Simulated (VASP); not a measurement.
Relaxed, unreconstructed slabs of Cu3Au (L1_2). Level of theory: PBEsol GGA, VASP's PBE PAW potentials (set 64) (plane waves; VASP).

The (100) slab ends in a pure Cu layer on one side and a mixed CuAu layer on the other, so its surface energy is the mean of the two terminations. Both sides of the (111) slab are alike.

Slab and bulk use different k-meshes, so the surface energy is good to a few per cent at best.

Q: Order the faces (100) [12 atoms], (111) [20 atoms] by surface energy, lowest first.

A: (111) [20 atoms] (1.43 J/m²), (100) [12 atoms] (1.64 J/m²)

Q: And what are their work functions?

A: (100) [12 atoms] 4.53 eV on the Cu-terminated side and 4.89 eV on the CuAu-terminated side, (111) [20 atoms] 4.97 eV.

Runs of the series that failed, ran out of time, didn't relax or are held back are left out, and each face is given by its thickest slab.

The cell is a thin slab with vacuum, built from Cu3Au (L1_2).
